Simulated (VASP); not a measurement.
Level of theory: LDA (Ceperley-Alder, Perdew-Zunger), VASP's LDA PAW potentials (set 64) (plane waves; VASP).

VASP ran on this input.

**POSCAR**
```
TiAl3
1
    3.9085200748    -0.0000000000     0.0000000000
    0.0000000000     3.9085200748     0.0000000000
   -0.0000000000    -0.0000000000     3.9085200748
Ti Al
1 3
Direct
  0.0000000000   0.0000000000   0.0000000000
  0.5000000000   0.5000000000   0.0000000000
  0.0000000000   0.5000000000   0.5000000000
  0.5000000000   0.0000000000   0.5000000000
```

INCAR:
```
! general
SYSTEM  = TiAl3
PREC    = Accurate
ENCUT   = 400   ! plane-wave cut-off (eV)
LREAL   = .FALSE.   ! projection in real space or not
LASPH   = .TRUE.
ICHARG  = 11   ! fixed density

! electronic loop
EDIFF   = 1E-7   ! SCF stop (eV)
NELM    = 100
ALGO    = Normal
LMAXMIX = 4

! smearing
ISMEAR  = 0   ! Gaussian
SIGMA   = 0.05   ! width (eV)

! output
LWAVE   = .FALSE.
LCHARG  = .FALSE.
LORBIT  = 11
```

KPOINTS:
```
k-points along high-symmetry lines
15
Line-mode
Reciprocal
  0.000000   0.000000   0.000000 ! GAMMA
  0.000000   0.500000   0.000000 ! X

  0.000000   0.500000   0.000000 ! X
  0.500000   0.500000   0.000000 ! M

  0.500000   0.500000   0.000000 ! M
  0.000000   0.000000   0.000000 ! GAMMA

  0.000000   0.000000   0.000000 ! GAMMA
  0.500000   0.500000   0.500000 ! R

  0.500000   0.500000   0.500000 ! R
  0.000000   0.500000   0.000000 ! X

  0.500000   0.500000   0.500000 ! R
  0.500000   0.500000   0.000000 ! M
```

POTCAR, in this order: Ti_sv Al (LDA.64 set). Program: vasp_std. Read from the step before: CHGCAR.

What VASP printed:

OSZICAR:
```
       N       E                     dE             d eps       ncg     rms          rms(c)
DAV:   1     0.103250062545E+03    0.10325E+03   -0.84228E+03  2520   0.117E+03
DAV:   2    -0.143801605287E+02   -0.11763E+03   -0.11600E+03  2616   0.310E+02
DAV:   3    -0.225153727793E+02   -0.81352E+01   -0.78558E+01  4154   0.724E+01
DAV:   4    -0.227037837969E+02   -0.18841E+00   -0.18774E+00  2880   0.106E+01
DAV:   5    -0.227101689632E+02   -0.63852E-02   -0.63836E-02  3780   0.184E+00
DAV:   6    -0.227102316266E+02   -0.62663E-04   -0.62664E-04  3064   0.165E-01
DAV:   7    -0.227102336426E+02   -0.20161E-05   -0.20153E-05  3916   0.274E-02
DAV:   8    -0.227102336770E+02   -0.34391E-07   -0.34986E-07  2686   0.259E-03
   1 F= -.22710234E+02 E0= -.22706510E+02  d E =-.744746E-02
```

OUTCAR:
```
 val. band max:        9.4097005711   @ k =   0.0357   0.0357   0.0357

 cond. band min:       9.4105551016   @ k =   0.0714   0.0714   0.0000



 k-point     1 :       0.0000    0.0000    0.0000
  band No.  band energies     occupation
      1     -46.8794      2.00000
      2     -23.5876      2.00000
      3     -23.5876      2.00000
      4     -23.5876      2.00000
      5      -1.7000      2.00000
      6       6.0997      2.00000
      7       6.0997      2.00000
      8       7.1232      2.00000
      9       7.1232      2.00000
     10       7.1232      2.00000
     11       9.4293      0.58807
     12       9.4293      0.58807
     13       9.4293      0.58806
     14      10.0411      0.00000

 k-point     2 :       0.0000    0.0357    0.0000
  band No.  band energies     occupation
      1     -46.8795      2.00000
      2     -23.5880      2.00000
      3     -23.5876      2.00000
      4     -23.5876      2.00000
      5      -1.6874      2.00000
      6       5.9778      2.00000
      7       6.1081      2.00000
      8       7.1215      2.00000
      9       7.1215      2.00000
     10       7.1958      2.00000
     11       9.4324      0.53017
     12       9.4331      0.51719
     13       9.4331      0.51718
     14      10.1033      0.00000

 k-point     3 :       0.0000    0.0714    0.0000
  band No.  band energies     occupation
      1     -46.8796      2.00000
      2     -23.5889      2.00000
      3     -23.5876      2.00000
      4     -23.5876      2.00000
      5      -1.6494      2.00000
      6       5.6840      2.00000
      7       6.1332      2.00000
      8       7.1166      2.00000
      9       7.1166      2.00000
     10       7.3522      2.00000
     11       9.4413      0.37916
     12       9.4444      0.33309
     13       9.4444      0.33309
     14      10.2766      0.00000

 k-point     4 :       0.0000    0.1071    0.0000
  band No.  band energies     occupation
      1     -46.8796      2.00000
...
```

The density is held fixed in this step, so its total energy and stress have no physical meaning. The occupations, and the band edges printed from them, rest on a Fermi level set from the k-points of the path alone. The true Fermi level has to come from the step before, on a regular mesh, and the two band edges don't mark a gap.

The structure comes from a computed database's TiAl3 entry (Pm-3m); how it stands against other phases isn't given here. It was relaxed first. The electron count is odd and the run is not spin-polarised, which forces a metal.
